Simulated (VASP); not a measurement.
The system is GaF.

```
Ga F
1.0
     0.00000    2.57696    2.57696
     2.57696    0.00000    2.57696
     2.57696    2.57696    0.00000
Ga F
1 1
Direct
  0.25000 0.25000 0.25000
  0.00000 0.00000 0.00000
```

The cell was built by a generator and needn't be a form met in nature.

```yaml
Program: VASP 6.6.1
Task: relaxation of cell and atoms
Functional: vdW-DF2
Potentials_or_basis: VASP PAW PBE potentials, release 64 (Ga_d, F)
Cutoff: 600 eV
k_mesh: 9 × 9 × 9
Occupations: fermi-dirac, width 0.05 eV
Spin: no spin polarisation
```

At the start: pressure 18.6 GPa; volume 17.11 Å³/atom.

Q: Where does the relaxation end?

A: Over 4 steps the energy falls by 299.0 meV/atom and the volume is 23.81 Å³/atom (+39.1 %); space group F-43m (No. 216, to 0.05 Å).

Step by step:
```csv
step,energy change (eV),largest force (eV/Å),pressure (GPa),volume (Å³)
1,0.0000,0.0000,18.58,34.23
2,-0.5832,0.0000,1.94,45.03
3,-0.5930,0.0000,-1.02,49.15
4,-0.5981,0.0000,-0.04,47.62
```

Final structure:
```yaml
crystal:
  lattice:
    - [0.00000, 2.87694, 2.87694]
    - [2.87694, 0.00000, 2.87694]
    - [2.87694, 2.87694, 0.00000]
  atoms:
    - { symbol: Ga, position: [0.25000, 0.25000, 0.25000] }
    - { symbol: F, position: [0.00000, 0.00000, 0.00000] }
```

Caveat: the volume moved by over 15 % at a fixed basis, so the end points are rough; the PAW data sets were made with another functional, which shifts forces and pressure a little.

The vdW-DF2 cell relaxation behind this (2 atoms in its input) took 4.1 min on one MPI rank of Intel Xeon Platinum 8259CL (Skylake/Cascade Lake). Launch command: `mpirun -np 1 vasp_std > vasp.out`. The host was shared with other jobs, which can slow a run.
